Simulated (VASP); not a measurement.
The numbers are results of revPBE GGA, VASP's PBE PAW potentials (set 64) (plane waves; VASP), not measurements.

Input for VASP

### KPOINTS
```
k-points along high-symmetry lines
10
Line-mode
Reciprocal
  0.000000   0.000000   0.000000 ! GAMMA
  0.500000  -0.000000   0.000000 ! M

  0.500000  -0.000000   0.000000 ! M
  0.333333   0.333333   0.000000 ! K

  0.333333   0.333333   0.000000 ! K
  0.000000   0.000000   0.000000 ! GAMMA

  0.000000   0.000000   0.000000 ! GAMMA
  0.000000   0.000000   0.500000 ! A

  0.000000   0.000000   0.500000 ! A
  0.500000  -0.000000   0.500000 ! L

  0.500000  -0.000000   0.500000 ! L
  0.333333   0.333333   0.500000 ! H

  0.333333   0.333333   0.500000 ! H
  0.000000   0.000000   0.500000 ! A

  0.500000  -0.000000   0.500000 ! L
  0.500000  -0.000000   0.000000 ! M

  0.333333   0.333333   0.500000 ! H
  0.333333   0.333333   0.000000 ! K
```

File POSCAR:
```
SnS2
1
    1.8647953850    -3.2299206441     0.0000000000
    1.8647953850     3.2299206441     0.0000000000
    0.0000000000     0.0000000000     7.8424273154
Sn S
1 2
Direct
  0.0000000000   0.0000000000   0.0000000000
  0.3333330000   0.6666670000   0.1886712730
  0.6666670000   0.3333330000   0.8113287270
```

**INCAR**
```
ALGO = Normal
EDIFF = 1E-7
ENCUT = 520
GGA = RE
ICHARG = 11
ISMEAR = 0
LASPH = T
LCHARG = F
LMAXMIX = 4
LORBIT = 11
LREAL = F
LWAVE = F
NELM = 100
PREC = Accurate
SIGMA = 0.05
SYSTEM = SnS2
```

POTCAR, in this order: Sn_d S (PBE.64 set). Program: vasp_std. Read from the step before: CHGCAR.

The run wrote:

OSZICAR:
```
       N       E                     dE             d eps       ncg     rms          rms(c)
DAV:   1     0.203081136041E+03    0.20308E+03   -0.12549E+04  3071   0.164E+03
DAV:   2     0.112138223172E+02   -0.19187E+03   -0.18857E+03  3495   0.374E+02
DAV:   3    -0.107598473880E+02   -0.21974E+02   -0.21393E+02  3955   0.124E+02
DAV:   4    -0.115143277611E+02   -0.75448E+00   -0.75342E+00  3788   0.240E+01
DAV:   5    -0.115395335232E+02   -0.25206E-01   -0.25199E-01  4944   0.434E+00
DAV:   6    -0.115398258101E+02   -0.29229E-03   -0.29228E-03  4166   0.407E-01
DAV:   7    -0.115398412313E+02   -0.15421E-04   -0.15421E-04  5009   0.791E-02
DAV:   8    -0.115398413579E+02   -0.12655E-06   -0.12655E-06  4190   0.779E-03
DAV:   9    -0.115398413610E+02   -0.31100E-08   -0.30879E-08  3752   0.150E-03
   1 F= -.11539841E+02 E0= -.11539841E+02  d E =-.137418E-16
```

### OUTCAR
```
 val. band max:        1.3649647107   @ k =   0.1667   0.0000   0.0000

 cond. band min:       2.9691168866   @ k =   0.5000   0.0000   0.5000



 k-point     1 :       0.0000    0.0000    0.0000
  band No.  band energies     occupation
      1     -19.3806      2.00000
      2     -19.3806      2.00000
      3     -19.3547      2.00000
      4     -19.3311      2.00000
      5     -19.3311      2.00000
      6     -11.7248      2.00000
      7     -10.0830      2.00000
      8      -3.3998      2.00000
      9       0.8120      2.00000
     10       0.9050      2.00000
     11       0.9050      2.00000
     12       1.2555      2.00000
     13       1.2555      2.00000
     14       3.5533      0.00000
     15       5.2058      0.00000
     16       6.7759      0.00000
     17       6.7760      0.00000

 k-point     2 :       0.0556    0.0000    0.0000
  band No.  band energies     occupation
      1     -19.3821      2.00000
      2     -19.3791      2.00000
      3     -19.3536      2.00000
      4     -19.3321      2.00000
      5     -19.3310      2.00000
      6     -11.6932      2.00000
      7     -10.0610      2.00000
      8      -3.4094      2.00000
      9       0.6294      2.00000
     10       0.7932      2.00000
     11       0.8238      2.00000
     12       1.1416      2.00000
     13       1.3020      2.00000
     14       3.7098      0.00000
     15       5.3904      0.00000
     16       6.6817      0.00000
     17       6.8496      0.00000

 k-point     3 :       0.1111    0.0000    0.0000
  band No.  band energies     occupation
      1     -19.3866      2.00000
      2     -19.3749      2.00000
      3     -19.3503      2.00000
      4     -19.3347      2.00000
      5     -19.3306      2.00000
      6     -11.5989      2.00000
      7      -9.9971      2.00000
      8      -3.4476      2.00000
      9       0.0442      2.00000
     10       0.5582      2.00000
     11       0.8044      2.00000
     12       0.8539      2.00000
...
```

The density is held fixed in this step, so its total energy and stress have no physical meaning. Without a dispersion term in the relaxation, distances and binding between the weakly bound layers, chains or molecules are unreliable, and so is what depends on them. Unless said otherwise, spin-orbit coupling is left out, though it shifts the bands of the heavy elements here.

The compound is SnS2 in the 1T layered structure. It was relaxed first, which changed the volume by +39 %.
